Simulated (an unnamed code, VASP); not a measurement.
## Cross-check of MgBrF between VASP and the unnamed code

Wanted: the spread between two codes on one cell, functional and k mesh. The cell is taken from a series of runs on this material, whose earlier steps may have relaxed, scaled, displaced or heated it; both programs get it as it stands.

Calculated with the unnamed code; plane waves, with VASP 6.6.1 beside it; PBE0.

## (1) Set-up

The cell holds 3 atoms: 1 Mg, 1 F and 1 Br. Its edges and angles: a = 3.414 Å, b = 3.414 Å, c = 28.000 Å, α = 90.0°, β = 90.0°, γ = 120.0°. Vacuum lies along c.

## (2) VASP: single point, PBE0

With cell and atoms fixed, the geometry can't cause a difference; cores, projectors, grids and the points listed under the comparison can.

Lines of VASP's logs that name or quote its potential files are left out.

The run reads the wave functions of an earlier VASP run, which isn't shown here.

INCAR

```
SYSTEM = MgBrF
PREC = Accurate
ENCUT = 520
EDIFF = 1E-06
NELM = 100
ISMEAR = 0
SIGMA = 0.01
LREAL = .FALSE.
ALGO = Normal
LHFCALC = .TRUE.
AEXX = 0.25
GGA = PE
LASPH = .TRUE.
NBANDS = 14
PRECFOCK = Fast
LORBIT = 11
LWAVE = .FALSE.
LCHARG = .FALSE.
KPAR = 4
NCORE = 2
ISIF = 2
LDIPOL = .TRUE.
IDIPOL = 3
DIPOL = 0.5 0.5 0.505
LVHAR = .TRUE.
```

POSCAR

```
MgBrF
1.0
    3.4137877791      0.0000000000      0.0000000000
   -1.7068938896      2.9564269398      0.0000000000
    0.0000000000      0.0000000000     28.0000000000
Mg F Br
1 1 1
Direct
    0.0000000000      0.0000000000      0.5146408325
    0.3333333333      0.6666666667      0.5432973803
    0.6666666667      0.3333333333      0.4567026197
```

KPOINTS

```
Automatic mesh
0
Gamma
6 6 1
0 0 0
```

Potentials, in the order of the species: Mg, F and Br (PBE family, release 64).

Command:

```bash
$ mpirun -np 8 vasp_std
```

Numbers of over 12 decimals in the logs are rounded to 6 here.

The program printed:

```text
[banner, memory and clock lines left out]
running    8 mpi-ranks, on    1 nodes
 distrk:  each k-point on    2 cores,    4 groups
 distr:  one band on    2 cores,    1 groups

 POSCAR found type information on POSCAR MgF Br
 POSCAR found :  3 types and       3 ions
 LDA part: xc-table for (Slater+PW92), standard interpolation
 found WAVECAR, reading the header
 POSCAR, INCAR and KPOINTS ok, starting setup
 FFT: planning ... GRIDC
 FFT: planning ... GRID_SOFT
 FFT: planning ... GRID
 reading WAVECAR
 the WAVECAR file was read successfully
 initial charge from wavefunction
 entering main loop
       N       E                     dE             d eps       ncg     rms          rms(c)
DAV:   1    -0.149890980478E+02   -0.14989E+02   -0.27654E-01   226   0.492E+00    0.556E-01
DAV:   2    -0.149923487931E+02   -0.32507E-02   -0.28339E-02   226   0.113E+00    0.425E-01
DAV:   3    -0.149907915900E+02    0.15572E-02   -0.48728E-03   250   0.580E-01    0.265E-01
DAV:   4    -0.149906399750E+02    0.15161E-03   -0.46205E-04   256   0.155E-01    0.158E-01
DAV:   5    -0.149905011621E+02    0.13881E-03   -0.72096E-05   256   0.818E-02    0.877E-02
DAV:   6    -0.149904526525E+02    0.48510E-04   -0.33509E-05   250   0.534E-02    0.495E-02
DAV:   7    -0.149904328195E+02    0.19833E-04   -0.50690E-06   244   0.213E-02    0.298E-02
DAV:   8    -0.149904243987E+02    0.84208E-05   -0.30352E-06   250   0.144E-02    0.182E-02
DAV:   9    -0.149904214395E+02    0.29592E-05   -0.11602E-06   198   0.881E-03    0.111E-02
DAV:  10    -0.149904208398E+02    0.59974E-06   -0.64844E-07   188   0.643E-03
   1 F= -.14990421E+02 E0= -.14990421E+02  d E =-.399255E-37
```

Hardware: 8 MPI ranks of AMD EPYC 7R43 (Zen 3), shared host.

Parts of OUTCAR (step 2):

```text
ion  position               nearest neighbor table
   1  0.000  0.000  0.515-   2 2.13   2 2.13   2 2.13   3 2.55   3 2.55   3 2.55
   2  0.333  0.667  0.543-   1 2.13   1 2.13   1 2.13
   3  0.667  0.333  0.457-   1 2.55   1 2.55   1 2.55

  LATTYP: Found a hexagonal cell.
 ALAT       =     3.4137877791
 C/A-ratio  =     8.2020329944

 Subroutine GETGRP returns: Found  6 space group operations
 (whereof  6 operations were pure point group operations)

The static configuration has the point symmetry C_3v.

 Found      7 irreducible k-points:

   k-points           NKPTS =      7   k-points in BZ     NKDIM =     36   number of bands    NBANDS=     14

   dimension x,y,z NGX =    28 NGY =   28 NGZ =  210
   dimension x,y,z NGXF=    56 NGYF=   56 NGZF=  420

   ENCUT  =  520.0 eV  38.22 Ry    6.18 a.u.   6.35  6.35 52.06*2*pi/ulx,y,z

   NELECT =      16.0000    total number of electrons

 k-points in reciprocal lattice and weights: Automatic mesh
   0.00000000  0.00000000  0.00000000       0.028
   0.16666667 -0.00000000  0.00000000       0.167
   0.33333333 -0.00000000  0.00000000       0.167
   0.50000000 -0.00000000  0.00000000       0.083
   0.16666667  0.16666667  0.00000000       0.167
   0.33333333  0.16666667  0.00000000       0.333
   0.33333333  0.33333333  0.00000000       0.056

  exchange ACFDT corr.  =         0.00000000  see jH, gK, PRB 81, 115126

 dipolmoment           0.000000      0.000000     -0.106852 electrons x Angstroem

 average (electrostatic) potential at core
       1 -40.6096       2 -76.3926       3 -64.5288

 E-fermi :  -5.1105

 k-point     1 :       0.0000    0.0000    0.0000
  band No.  band energies     occupation
    ...
      4     -11.2625      2.00000
      5     -11.2624      2.00000
      6      -8.3621      2.00000
      7      -5.1988      2.00000
      8      -5.1988      2.00000
      9      -0.7442      0.00000
     10       0.5045      0.00000
     11       1.0761      0.00000
     12       1.8438      0.00000
     13       2.1134      0.00000
    ...

 k-point     2 :       0.1667   -0.0000    0.0000
  band No.  band energies     occupation
    ...
      4     -11.4156      2.00000
      5     -11.3165      2.00000
      6      -8.0991      2.00000
      7      -6.6700      2.00000
      8      -5.5135      2.00000
      9      -0.1384      0.00000
     10       0.9955      0.00000
     11       1.5741      0.00000
     12       2.3268      0.00000
     13       2.5760      0.00000
    ...

 k-point     3 :       0.3333   -0.0000    0.0000
  band No.  band energies     occupation
    ...
      4     -11.4224      2.00000
      5     -11.3568      2.00000
      6      -8.7555      2.00000
      7      -7.6104      2.00000
      8      -6.0592      2.00000
      9       1.3338      0.00000
     10       2.4297      0.00000
     11       2.9888      0.00000
     12       3.3495      0.00000
     13       3.7091      0.00000
    ...

  Total        1.0805506      1.0805506      0.5483954     -0.0000000      0.0000000     -0.0000000
  in kB        6.1262400      6.1262400      3.1091573     -0.0000000      0.0000000     -0.0000000
  external PRESSURE =       5.1205457 kB  Pullay stress =       0.0000000 kB

  energy-cutoff  :      520.00
  volume of cell :      282.59
      direct lattice vectors                 reciprocal lattice vectors
     3.413787779  0.000000000  0.000000000     0.292929750  0.169123070  0.000000000
    -1.706893890  2.956426940  0.000000000     0.000000000  0.338246140  0.000000000
     0.000000000  0.000000000 28.000000000     0.000000000  0.000000000  0.035714286

 POSITION                                       TOTAL-FORCE (eV/Angst)
 -----------------------------------------------------------------------------------
      0.00000      0.00000     14.40994         0.000000     -0.000000     -0.037198
     -0.00000      1.97095     15.21233        -0.000000      0.000000      0.254614
      1.70689      0.98548     12.78767        -0.000000      0.000000     -0.217416
 -----------------------------------------------------------------------------------
    total drift:                                0.000001     -0.000002      0.001069

  FREE ENERGIE OF THE ION-ELECTRON SYSTEM (eV)
  ---------------------------------------------------
  free  energy   TOTEN  =       -14.9904208398 eV

  energy  without entropy=      -14.9904208398  energy(sigma->0) =      -14.99042084

 vacuum level on the upper side and lower side of the slab         0.490         2.406

 total charge
# of ion       s       p       d       tot
------------------------------------------
    1        0.123   0.129   0.050   0.302
    2        1.740   4.406   0.000   6.146
    3        1.608   3.381   0.019   5.008
--------------------------------------------------
tot          3.471   7.916   0.069  11.456

[... 3 further parts left out ...]
```

The k-mesh is coarse for unscreened exact exchange, which converges slowly with it.

## (3) the unnamed code: single point, PBE0

The unnamed code runs on its default PAW (the set named soft_2) files.

The same cell, functional and mesh now go to the unnamed code, which takes its cutoff from its data sets.

input.yaml

```yaml
crystal:
  lattice:
    - [3.4137877791, 0.0, 0.0]
    - [-1.7068938896, 2.9564269398, 0.0]
    - [0.0, 0.0, 28.0]
  atoms:
    - { symbol: Mg, position: [0.0, 0.0, 0.5146408325] }
    - { symbol: F, position: [0.3333333333, 0.6666666667, 0.5432973803] }
    - { symbol: Br, position: [0.6666666667, 0.3333333333, 0.4567026197] }
  periodic: [true, true, false]
kpoints:
  mp_grid: { grid: [6, 6, 1] }
  band_path:
    path: [[0.0, 0.0, 0.0], [0.5, 0.0, 0.0], [0.3333333333, 0.3333333333, 0.0]]
    npoints: 1
hamiltonian:
  xc: pbe0
scf:
  occupations: { method: fixed }
  n_extra_bands: 5
output:
  eigenvalues: true
```

Command:

```bash
$ dft run input.yaml --threads 4 --pin off --max-ram 13824MiB --backend cpu --events-out ev --progress --plain --runs-dir out
```

The program printed:

```text
scf.n_extra_bands = 5 over 12 filled bands (N_el = 24.0): the run solves 17 bands
Engine: dft, aarch64-unknown-linux-gnu
Pseudopotentials: kind: paw
Pseudopotential: Mg, paw, valence charge 10, recommended cutoff 420 eV (normal), Mg.paw
Pseudopotential: F, paw, valence charge 7, recommended cutoff 420 eV (normal), F.paw
Pseudopotential: Br, paw, valence charge 7, recommended cutoff 420 eV (normal), Br.paw
Functional definition: PBE0
  parameter a = 0.25
  parameter kappa = 0.804
  parameter beta = 0.066725
  exchange = (1 - a)*pbe_x(kappa = kappa, mu = beta*pi^2/3) + a*exact_x
  correlation = pbe_c(beta = beta)
davidson cushion auto → on  (no smearing: the cushion is to keep the highest requested band from converging to the state above it; pin scf.eigensolver.cushion to override)
Crystal: 3 atoms, lattice volume = 282.593 Å³
Basis set: ecut = 420 eV, 5517 PW (Γ)
Bands: 17, of which v1, the nominal top of the filled ones, is band 12 counted from 1 (11 counted from 0)
Symmetry: 6 space group operations
Space group: P3m1 (ITA 156), of the structure as read, at distance tolerance 6.6e-5 Å
k-points: 7 of 36 (time reversal used)
Non-local potential: Mg, projectors of the file, l = 0: 3, l = 1: 2, l = 2: 1
Non-local potential: F, projectors of the file, l = 0: 2, l = 1: 2, l = 2: 1
Non-local potential: Br, projectors of the file, l = 0: 2, l = 1: 2, l = 2: 2
PAW form: soft (Blöchl's): semilocal exchange-correlation on the pseudo side does not see the compensation charge
PAW frozen core: Mg, regenerated for the run's functional, and the local potential with it (the file was generated under x = pbe(κ = 0.804, μ = 0.219515), c = pbe(β = 0.066725))
PAW frozen core: F, regenerated for the run's functional, and the local potential with it (the file was generated under x = pbe(κ = 0.804, μ = 0.219515), c = pbe(β = 0.066725))
PAW frozen core: Br, regenerated for the run's functional, and the local potential with it (the file was generated under x = pbe(κ = 0.804, μ = 0.219515), c = pbe(β = 0.066725))
PAW one-centre angular grid: Mg, 110 points (default); XC on 64 Gauss nodes
PAW one-centre angular grid: F, 110 points (default); XC on 64 Gauss nodes
PAW one-centre angular grid: Br, 110 points (default); XC on 64 Gauss nodes
Initial density: superposition of atomic densities (neutral atoms: chi_scale 0, normalization atom), corrected by the library's trained network
Initial wavefunctions: pseudopotential atomic-orbital guess
Functional: x = pbe(κ = 0.804, μ = 0.219515), c = pbe(β = 0.066725), warm-up for x = 0.75 pbe(κ = 0.804, μ = 0.219515) + 0.25 exact, c = pbe(β = 0.066725)
SCF iter   1: F=—  HF=-5519.347413 eV  |F-HF|=—  |Δ(HF+E_count)|=         —  Δρ=1.17e-3  dr2=1.76e-2  ethr=1.77e-3  ⟨swp⟩=14.6  Hψ=788  notcnv=0
preconditioner: auto → none  [insulator: Δε(μ)=2.381 eV  Ē_g=11.866 eV  n_scr=16 (ndim 8)  ℏωp=8.3 eV  f_vac=0.790]
SCF iter   2: F=—  HF=-5519.346968 eV  |F-HF|=—  |Δ(HF+E_count)|=   4.45e-4  Δρ=9.79e-4  dr2=1.57e-2  ethr=7.33e-5  ⟨swp⟩=5.4  Hψ=390  notcnv=0  defer=3
iter 3 solved again at ethr=1.14e-6 eV; its pass at ethr=6.52e-5 eV (dr2=2.73e-4 eV) is discarded
SCF iter   3: F=-5519.343809 eV  HF=-5519.343623 eV  |F-HF|=1.86e-4  |Δ(HF+E_count)|=   3.35e-3  Δρ=2.71e-4  dr2=2.83e-4  ethr=1.14e-6  ⟨swp⟩=4.6  Hψ=663  notcnv=0  defer=1
SCF 1 stopped early in 3 iterations: F = -5519.343809 eV  dr2 = 2.83e-4
  greatest PAW one-centre occupation: 1.000 electrons in one spin orbital (limit 2), on the Mg atom at site 0 (counted from 0), in its partial waves of l = 0
Initial density: handed on by an earlier stage of this run
Initial wavefunctions: those handed on with the density
Functional: x = 0.75 pbe(κ = 0.804, μ = 0.219515) + 0.25 exact, c = pbe(β = 0.066725)
Frozen-core exchange: fock
SCF iter   1: F=—  HF=-5521.679622 eV  |F-HF|=—  |Δ(HF+E_count)|=         —  Δρ=2.68e-3  dr2=1.97e-2  ethr=1.18e-5  ⟨swp⟩=11.6  Hψ=656  notcnv=0
preconditioner: auto → none  [insulator: Δε(μ)=4.499 eV  Ē_g=14.427 eV  n_scr=16 (ndim 8)  ℏωp=8.3 eV  f_vac=0.791]
SCF iter   2: F=—  HF=-5521.673406 eV  |F-HF|=—  |Δ(HF+E_count)|=   6.22e-3  Δρ=1.64e-3  dr2=3.09e-3  ethr=1.18e-5  ⟨swp⟩=4.1  Hψ=432  notcnv=0
SCF iter   3: F=—  HF=-5521.678740 eV  |F-HF|=—  |Δ(HF+E_count)|=   5.33e-3  Δρ=6.77e-4  dr2=1.07e-3  ethr=1.00e-5  ⟨swp⟩=4.3  Hψ=368  notcnv=0
SCF iter   4: F=—  HF=-5521.678395 eV  |F-HF|=—  |Δ(HF+E_count)|=   3.45e-4  Δρ=1.98e-4  dr2=1.10e-4  ethr=4.23e-6  ⟨swp⟩=5.0  Hψ=331  notcnv=0  defer=1
SCF iter   5: F=—  HF=-5521.678552 eV  |F-HF|=—  |Δ(HF+E_count)|=   1.57e-4  Δρ=1.48e-4  dr2=5.15e-5  ethr=3.44e-7  ⟨swp⟩=5.7  Hψ=397  notcnv=0  defer=12
SCF iter   6: F=-5521.678535 eV  HF=-5521.678537 eV  |F-HF|=1.75e-6  |Δ(HF+E_count)|=   1.49e-5  Δρ=1.63e-5  dr2=5.48e-6  ethr=2.01e-7  ⟨swp⟩=5.3  Hψ=410  notcnv=0  defer=2
SCF 2 stopped early in 6 iterations: F = -5521.678535 eV  dr2 = 5.48e-6
hybrid outer 1: dexx = +7.156e-3 eV, tail = 6.18e-5 eV
Frozen-core exchange: fock
SCF iter   1: F=—  HF=-5521.678919 eV  |F-HF|=—  |Δ(HF+E_count)|=         —  Δρ=2.10e-5  dr2=1.60e-6  ethr=1.29e-6  ⟨swp⟩=3.0  Hψ=274  notcnv=0
preconditioner: auto → none  [insulator: Δε(μ)=4.480 eV  Ē_g=14.327 eV  n_scr=16 (ndim 8)  ℏωp=8.3 eV  f_vac=0.793]
SCF iter   2: F=—  HF=-5521.678919 eV  |F-HF|=—  |Δ(HF+E_count)|=   5.50e-7  Δρ=1.18e-5  dr2=3.08e-7  ethr=4.89e-9  ⟨swp⟩=5.4  Hψ=462  notcnv=0  defer=1
SCF iter   3: F=-5521.678920 eV  HF=-5521.678920 eV  |F-HF|=2.87e-8  |Δ(HF+E_count)|=   3.13e-7  Δρ=4.18e-6  dr2=4.26e-8  ethr=1.02e-9  ⟨swp⟩=5.9  Hψ=388  notcnv=0  defer=2
SCF 3 converged in 3 iterations: F = -5521.678920 eV  dr2 = 4.26e-8
hybrid outer 2: dexx = +6.470e-7 eV, tail = 1.25e-7 eV, Δε = 2.88e-3 eV (about 1.98e-4 eV left of the loop's levels)
NSCF: frozen V_eff on 3 k-points
hybrid SCF converged: 2 outer / 9 inner (+3 warm-up), last move |dexx| = 6.47e-7 eV, tail = 1.25e-7 eV
Stability not checked: this state was not tested for a lower state beside it, because the functional holds exact exchange (a hybrid, or Hartree-Fock), whose exchange loop this test does not read (fock_operator; see scf.lower_state_search)
Free energy (F): -5521.678920 eV
Frozen-core exchange: fock
Harris-Foulkes:  -5521.678920 eV  (|F-HF|=2.87e-8)
Internal energy: -5521.678920 eV  (E = F + TS)
E sigma→0 (E₀):  -5521.678920 eV
Fermi energy:    -6.590472 eV
--- Per-component energies (eV) ---
  E_band       = -724.032754
  E_kinetic    = 421.395402
  E_local      = -32308.545409  (includes V_loc(G=0)·N_el)
  E_nonlocal   = 237.191863
  E_hartree    = 15675.159178
  E_xc         = -288.009206
  E_vxc        = -190.083975  (∫ρ·V_xc dr)
  E_exx        = -101.677200  (= α·E_x^exact, valence–valence)
  E_paw        = -2727.734046  (= ΣΔE_a)
  E_vpaw       = -30.962942  (= ΣTr[D̂ρ^β])
  E_aug_tail   = 0.002073  (compensation charges beyond the density's cutoff)
  E_ewald      = 13570.946594
  E_core_change = -0.408167  (= ΣΔE_core)
  E_smearing   = -0.000000  (= −TS)
  E_closure    = 0.000000  (closes the sum)
  Σ components = -5521.678920   (vs F -5521.678920, Δ=-9.09e-13)
--- Band table (eV; the first three rows and the last of 7) ---
  k-point 0: bands = [... 8 lower, -12.6611, -9.7581, -6.5905, -6.5905, -2.1116, -0.6816, 0.1631, 0.8278, ... 1 higher]
  k-point 1: bands = [... 8 lower, -12.7143, -9.4957, -8.0651, -6.9063, -1.5067, -0.1831, 0.6621, 1.2789, ... 1 higher]
  k-point 2: bands = [... 8 lower, -12.7580, -10.1550, -9.0069, -7.4532, -0.0342, 1.2479, 1.9487, 2.0784, ... 1 higher]
  k-point 6: bands = [... 8 lower, -12.6968, -10.2806, -9.7390, -8.6169, 2.1614, 2.9016, 3.1523, 3.4500, ... 1 higher]
  the weakly bound empty levels are not read free of the cell's end (exact_exchange)
```

Wall time 54 s (4 threads of Arm Neoverse V1, shared host); peak memory 3.1 GiB.

## (4) Differences

Known differences besides the potentials themselves: exact exchange at q = 0 is treated differently, which shows on coarse meshes; VASP keeps PBE cores, the unnamed code makes them for the functional; fixed occupations in the unnamed code, narrow Gaussian smearing in VASP; the unnamed code cuts the interaction across the vacuum, VASP repeats the sheet with a dipole correction (LDIPOL); the data sets hold 24 valence electrons in the unnamed code (on its default PAW (the set named soft_2) files) and 16 in VASP; the cutoff is 420 eV in the unnamed code and 520 eV in VASP; VASP takes a coarser grid for exact exchange (PRECFOCK = Fast). Total energies have different zeros and are not compared.

The two programs side by side:

| quantity | unnamed code | VASP | difference |
| --- | --- | --- | --- |
| gap on the k mesh (eV) | 4.479 | 4.455 | +0.024 |

A gap on the mesh is an upper bound, since the band edges may lie between its points. Where the cell holds vacuum, a pressure given here is an average over it and none of the material.

## (5) What came out

* difference in gap on the k mesh (single point, PBE0): 0.024 eV

What this shows: The difference in gap on the k mesh is 0.024 eV (single point, PBE0), within the 0.08 eV picked in this series as the mark of a large difference. The data sets hold unlike numbers of valence electrons (24 in the unnamed code and 16 in VASP), so part of the differences may come from the potentials. How closely two codes agree says nothing of how well the functional describes the real material.

[Lines on the potential files, build, host, timing and source positions are cut from VASP's logs without a mark.]

[Logs are printed without paths, hosts, clocks, repeated set-up lines and the standing remarks that a program may print on its own settings, such as how far it seeks lower states.]

[Hosts, paths, dates, database ids (printed as entryN), source tags and the programs' standing remarks are cut or masked in the printed files.]

[VASP runs that did not converge can be left out without a line of their own.]
